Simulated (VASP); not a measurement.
# Na3SeF (Pm-3m) in VASP: single point with LDA

Aim: the single point of Na3SeF with LDA.

All numbers are computed with VASP 6.6.1; they aren't measurements. Logs are shortened: lines on timing, memory, paths and dates and some standing lists are left out, and cuts for length are marked.

### Step 1. The cell of the first run

Symmetry: Pm-3m, No. 221, cubic system. Conventional cell: a = 4.794 Å, b = 4.794 Å, c = 4.794 Å, α = 90.00°, β = 90.00°, γ = 90.00°. Se (site symmetry m-3m) has 12 Na at 3.39 Å and 8 F at 4.15 Å within 4.5 Å. Within 3.2 Å of F (site symmetry m-3m) lie 6 Na at 2.40 Å. Within 3.2 Å of Na (site symmetry 4/mmm) lie 2 F at 2.40 Å.

### Step 2. Single point, LDA

File INCAR:

```
ALGO = Normal
EDIFF = 1E-6
ENCUT = 520
GGA = CA
ISIF = 2
ISMEAR = 0
LASPH = True
LCHARG = False
LREAL = False
LWAVE = False
NBANDS = 25
NELM = 60
PREC = Accurate
SIGMA = 0.1
```

File KPOINTS:

```
k-points
0
Gamma
  4 4 4
```

File POSCAR:

```
Na3SeF
1.0
    4.7940000000      0.0000000000      0.0000000000
    0.0000000000      4.7940000000      0.0000000000
    0.0000000000      0.0000000000      4.7940000000
Se F Na
1 1 3
Direct
    0.0000000000      0.0000000000      0.0000000000
    0.5000000000      0.5000000000      0.5000000000
    0.5000000000      0.5000000000      0.0000000000
    0.5000000000      0.0000000000      0.5000000000
    0.0000000000      0.5000000000      0.5000000000
```

Potentials or basis: VASP PAW LDA potentials, release 64 (Se, F, Na_pv).

The run is started by

```console
cat potpaw_LDA.64/Se/POTCAR potpaw_LDA.64/F/POTCAR potpaw_LDA.64/Na_pv/POTCAR > POTCAR
mpirun -np 1 vasp_std > vasp.out
```

OUTCAR:

```text
EDIFF = 1E-6
   ENCUT = 520
   GGA = CA
   ISIF = 2
   ISMEAR = 0
   LASPH = True
   LREAL = False
   NELM = 60
   PREC = Accurate

 ion  position               nearest neighbor table
   1  0.000  0.000  0.000-
   2  0.500  0.500  0.500-
   3  0.500  0.500  0.000-
   4  0.500  0.000  0.500-
   5  0.000  0.500  0.500-

  LATTYP: Found a simple cubic cell.
 ALAT       =     4.7940000000

  Lattice vectors:

 A1 = (   4.7940000000,   0.0000000000,   0.0000000000)
 A2 = (   0.0000000000,   4.7940000000,   0.0000000000)
 A3 = (   0.0000000000,   0.0000000000,   4.7940000000)

Analysis of symmetry for initial positions (statically):
=====================================================================
 Subroutine PRICEL returns:
 Original cell was already a primitive cell.

 Routine SETGRP: Setting up the symmetry group for a
 simple cubic supercell.

 Subroutine GETGRP returns: Found 48 space group operations
 (whereof 48 operations were pure point group operations)
 out of a pool of 48 trial point group operations.

The static configuration has the point symmetry O_h .

Analysis of symmetry for dynamics (positions and initial velocities):
=====================================================================
 Subroutine PRICEL returns:
 Original cell was already a primitive cell.

 Routine SETGRP: Setting up the symmetry group for a
 simple cubic supercell.

 Subroutine GETGRP returns: Found 48 space group operations
 (whereof 48 operations were pure point group operations)
 out of a pool of 48 trial point group operations.

The dynamic configuration has the point symmetry O_h .

 Subroutine INISYM returns: Found 48 space group operations
 (whereof 48 operations are pure point group operations),
 and found     1 'primitive' translations

----------------------------------------------------------------------------------------

                                     Primitive cell

  volume of cell :     110.1778

  direct lattice vectors                    reciprocal lattice vectors
     4.794000000  0.000000000  0.000000000     0.208594076  0.000000000  0.000000000
     0.000000000  4.794000000  0.000000000     0.000000000  0.208594076  0.000000000
     0.000000000  0.000000000  4.794000000     0.000000000  0.000000000  0.208594076

  length of vectors
     4.794000000  4.794000000  4.794000000     0.208594076  0.208594076  0.208594076

  position of ions in fractional coordinates (direct lattice)
     0.000000000  0.000000000  0.000000000
     0.500000000  0.500000000  0.500000000
     0.500000000  0.500000000  0.000000000
     0.500000000  0.000000000  0.500000000
     0.000000000  0.500000000  0.500000000

  ion indices of the primitive-cell ions
   primitive index   ion index
                 1           1
                 2           2
                 3           3
                 4           4
                 5           5

----------------------------------------------------------------------------------------

 KPOINTS: k-points

Automatic generation of k-mesh.
 Grid dimensions read from file:
 generate k-points for:    4    4    4

 Generating k-lattice:

  Cartesian coordinates                     Fractional coordinates (reciprocal lattice)
     0.052148519  0.000000000  0.000000000     0.250000000  0.000000000  0.000000000
     0.000000000  0.052148519  0.000000000     0.000000000  0.250000000  0.000000000
     0.000000000  0.000000000  0.052148519     0.000000000  0.000000000  0.250000000

  Length of vectors
     0.052148519  0.052148519  0.052148519

  Shift w.r.t. Gamma in fractional coordinates (k-lattice)
     0.000000000  0.000000000  0.000000000

 Subroutine IBZKPT returns following result:
 ===========================================

 Found     10 irreducible k-points:

 Following reciprocal coordinates:
            Coordinates               Weight
  0.000000  0.000000  0.000000      1.000000
  0.250000  0.000000  0.000000      6.000000
  0.500000  0.000000  0.000000      3.000000
  0.250000  0.250000  0.000000     12.000000
  0.500000  0.250000  0.000000     12.000000
  0.500000  0.500000  0.000000      3.000000
  0.250000  0.250000  0.250000      8.000000
  0.500000  0.250000  0.250000     12.000000
  0.500000  0.500000  0.250000      6.000000
  0.500000  0.500000  0.500000      1.000000
   k-points           NKPTS =     10   k-points in BZ     NKDIM =     10   number of bands    NBANDS=     25
   number of dos      NEDOS =    301   number of ions     NIONS =      5
   total plane-waves  NPLWV =  46656
   dimension x,y,z NGX =    36 NGY =   36 NGZ =   36
   dimension x,y,z NGXF=    72 NGYF=   72 NGZF=   72
   ions per type =               1   1   3
   NGX,Y,Z   is equivalent  to a cutoff of  12.48, 12.48, 12.48 a.u.
   NGXF,Y,Z  is equivalent  to a cutoff of  24.97, 24.97, 24.97 a.u.
 SYSTEM =  unknown system
   PREC   = accura    normal or accurate (medium, high low for compatibility)
   ISTART =      0    job   : 0-new  1-cont  2-samecut
   ICHARG =      2    charge: 1-file 2-atom 10-const
   ISPIN  =      1    spin polarized calculation?
   LNONCOLLINEAR =      F non collinear calculations
   LSORBIT =      F    spin-orbit coupling
   LASPH  =      T    aspherical Exc in radial PAW
   ENCUT  =  520.0 eV  38.22 Ry    6.18 a.u.   8.91  8.91  8.91*2*pi/ulx,y,z
   NELM   =     60;   NELMIN=  2; NELMDL= -5     # of ELM steps
   EDIFF  = 0.1E-05   stopping-criterion for ELM
   LREAL  =      F    real-space projection
   EDIFFG = 0.1E-04   stopping-criterion for IOM
   NSW    =      0    number of steps for IOM
   IBRION =     -1    ionic relax: 0-MD 1-quasi-New 2-CG
   NFREE  =      0    steps in history (QN), initial steepest desc. (CG)
   ISIF   =      2    stress and relaxation
   ISYM   =      2    0-nonsym 1-usesym 2-fastsym
   POTIM  = 0.5000    time-step for ionic-motion
   TEBEG  =    0.0;   TEEND  =   0.0 temperature during run
   PSTRESS=    0.0 pullay stress
   NELECT =      34.0000    total number of electrons
   NUPDOWN=      -1.0000    fix difference up-down
   EMIN   =  10.00;   EMAX   =-10.00  energy-range for DOS
   EFERMI =   0.00;   METHOD = LEGACY
   ISMEAR =     0;   SIGMA  =   0.10  broadening in eV -4-tet -1-fermi 0-gaus
   EFERMI_NEDOS =   21; number of points for ismear=-14 and -15
   IALGO  =     38    algorithm
   IMIX   =      4    mixing-type and parameters
     AMIX     =   0.40;   BMIX     =  1.00
     AMIX_MAG =   1.60;   BMIX_MAG =  1.00
  volume/ion in A,a.u.               =      22.04       148.70
  Fermi-wavevector in a.u.,A,eV,Ry     =   1.106292  2.090589 16.651926  1.223882
  Thomas-Fermi vector in A             =   2.242791
   LORBIT       =      0    0 simple, 1 ext, 2 COOP (PROOUT), +10 PAW based schemes
   GGA     = CA    functional components
   LHFCALC =     F    Hartree Fock is set to
   AEXX    =    0.0000 exact exchange contribution
   IVDW    =     0    specifies the selected vdW correction
   LEPSILON=     F    determine dielectric tensor
   LRPA    =     F    only Hartree local field effects (RPA)
 non-spin polarized calculation
 Gauss-broadening in eV      SIGMA  =   0.10
  energy-cutoff  :      520.00
  volume of cell :      110.18
 maximum number of plane-waves:      3016
 NGX is ok and might be reduce to    36
   NGX = 17   NGY = 17   NGZ = 17

 number of electron      33.9999938 magnetization

 Free energy of the ion-electron system (eV)
  ---------------------------------------------------
  ext. energy  EPLUGINS =         0.00000000
  ---------------------------------------------------
  free energy    TOTEN  =       -18.96590978 eV

  energy without entropy =      -18.96590978  energy(sigma->0) =      -18.96590978

 E-fermi :   0.6358     XC(G=0):  -8.3971

 val. band max:        0.1333893092   @ k =   0.5000   0.5000   0.0000
 cond. band min:       1.3445802851   @ k =   0.0000   0.0000   0.0000
 fundamental gap:      1.2111909759
 Fermi energy:         0.6357500002

 k-point     1 :       0.0000    0.0000    0.0000
  band No.  band energies     occupation
      1     -23.0978      2.00000
      2     -23.0978      2.00000
      3     -23.0978      2.00000
      4     -23.0596      2.00000
      5     -23.0596      2.00000
      6     -23.0596      2.00000
[... 17 lines left out ...]
     24       8.8007      0.00000
     25       8.8007      0.00000

 k-point     2 :       0.2500    0.0000    0.0000
  band No.  band energies     occupation
      1     -23.1330      2.00000
      2     -23.0922      2.00000
      3     -23.0922      2.00000
      4     -23.0636      2.00000
      5     -23.0614      2.00000
      6     -23.0614      2.00000
[... 17 lines left out ...]
     24       9.0182      0.00000
     25       9.0183      0.00000

 k-point     3 :       0.5000    0.0000    0.0000
  band No.  band energies     occupation
      1     -23.1838      2.00000
      2     -23.0847      2.00000
      3     -23.0847      2.00000
      4     -23.0728      2.00000
      5     -23.0651      2.00000
      6     -23.0651      2.00000
[... 17 lines left out ...]
     24       8.9993      0.00000
     25       8.9993      0.00000

 k-point     4 :       0.2500    0.2500    0.0000
  band No.  band energies     occupation
      1     -23.2013      2.00000
      2     -23.0864      2.00000
      3     -23.0792      2.00000
      4     -23.0772      2.00000
      5     -23.0636      2.00000
      6     -23.0623      2.00000
[... 17 lines left out ...]
     24       8.1409      0.00000
     25       8.8149      0.00000

 k-point     5 :       0.5000    0.2500    0.0000
  band No.  band energies     occupation
      1     -23.2558      2.00000
      2     -23.0862      2.00000
      3     -23.0779      2.00000
      4     -23.0702      2.00000
      5     -23.0665      2.00000
      6     -23.0650      2.00000
[... 17 lines left out ...]
     24       8.6516      0.00000
     25       9.3525      0.00000

 k-point     6 :       0.5000    0.5000    0.0000
  band No.  band energies     occupation
      1     -23.3113      2.00000
      2     -23.0940      2.00000
      3     -23.0664      2.00000
      4     -23.0664      2.00000
      5     -23.0649      2.00000
      6     -23.0649      2.00000
[... 17 lines left out ...]
     24       9.4609      0.00000
     25       9.9631      0.00000

 k-point     7 :       0.2500    0.2500    0.2500
  band No.  band energies     occupation
      1     -23.2657      2.00000
      2     -23.0814      2.00000
      3     -23.0809      2.00000
      4     -23.0809      2.00000
      5     -23.0602      2.00000
      6     -23.0602      2.00000
[... 17 lines left out ...]
     24       9.3570      0.00000
     25       9.8044      0.00000

 k-point     8 :       0.5000    0.2500    0.2500
  band No.  band energies     occupation
      1     -23.3184      2.00000
      2     -23.0872      2.00000
      3     -23.0839      2.00000
      4     -23.0805      2.00000
      5     -23.0590      2.00000
      6     -23.0479      2.00000
[... 17 lines left out ...]
     24       8.5981      0.00000
     25      10.2462      0.00000

 k-point     9 :       0.5000    0.5000    0.2500
  band No.  band energies     occupation
      1     -23.3702      2.00000
      2     -23.0937      2.00000
      3     -23.0853      2.00000
      4     -23.0853      2.00000
      5     -23.0465      2.00000
      6     -23.0465      2.00000
[... 17 lines left out ...]
     24       7.6955      0.00000
     25      10.8582      0.00000

 k-point    10 :       0.5000    0.5000    0.5000
  band No.  band energies     occupation
      1     -23.4201      2.00000
      2     -23.0935      2.00000
      3     -23.0935      2.00000
      4     -23.0935      2.00000
      5     -23.0388      2.00000
      6     -23.0388      2.00000
[... 17 lines left out ...]
     24       7.8656      0.00000
     25       9.9006      0.00000

------------------------ aborting loop because EDIFF is reached ----------------------------------------

  FORCE on cell =-STRESS in cart. coord.  units (eV):
  Direction    XX          YY          ZZ          XY          YZ          ZX
  --------------------------------------------------------------------------------------
  -------------------------------------------------------------------------------------
  Total       -4.2465603     -4.2465603     -4.2465603     -0.0000000      0.0000000     -0.0000000
  in kB      -61.7523931    -61.7523931    -61.7523931     -0.0000000      0.0000000     -0.0000000
  external PRESSURE =     -61.7523931 kB  Pullay stress =       0.0000000 kB

 VOLUME and BASIS-vectors are now :
 -----------------------------------------------------------------------------
  energy-cutoff  :      520.00
  volume of cell :      110.18
      direct lattice vectors                 reciprocal lattice vectors
     4.794000000  0.000000000  0.000000000     0.208594076  0.000000000  0.000000000
     0.000000000  4.794000000  0.000000000     0.000000000  0.208594076  0.000000000
     0.000000000  0.000000000  4.794000000     0.000000000  0.000000000  0.208594076

 POSITION                                       TOTAL-FORCE (eV/Angst)
 -----------------------------------------------------------------------------------
      0.00000      0.00000      0.00000         0.000000      0.000000      0.000000
      2.39700      2.39700      2.39700         0.000000      0.000000      0.000000
      2.39700      2.39700      0.00000         0.000000      0.000000      0.000000
      2.39700      0.00000      2.39700         0.000000      0.000000      0.000000
      0.00000      2.39700      2.39700         0.000000      0.000000      0.000000
 -----------------------------------------------------------------------------------
    total drift:                                0.000000      0.000000      0.000000

  FREE ENERGIE OF THE ION-ELECTRON SYSTEM (eV)
  ---------------------------------------------------
  free  energy   TOTEN  =       -18.9659097771 eV

  energy  without entropy=      -18.9659097771  energy(sigma->0) =      -18.96590978
```

Wall time 8.4 s (1 thread of Intel Xeon 6975P-C (Granite Rapids), shared host); peak memory 0.17 GiB.

What came out:

- Free energy: -18.9659 eV
- Pressure: -6.2 GPa
- Band gap on the k mesh: 1.21 eV (least direct gap 1.39 eV)

Caveat: the pressure is far from zero, so the cell isn’t at rest at this level. A k mesh can miss the band edges.
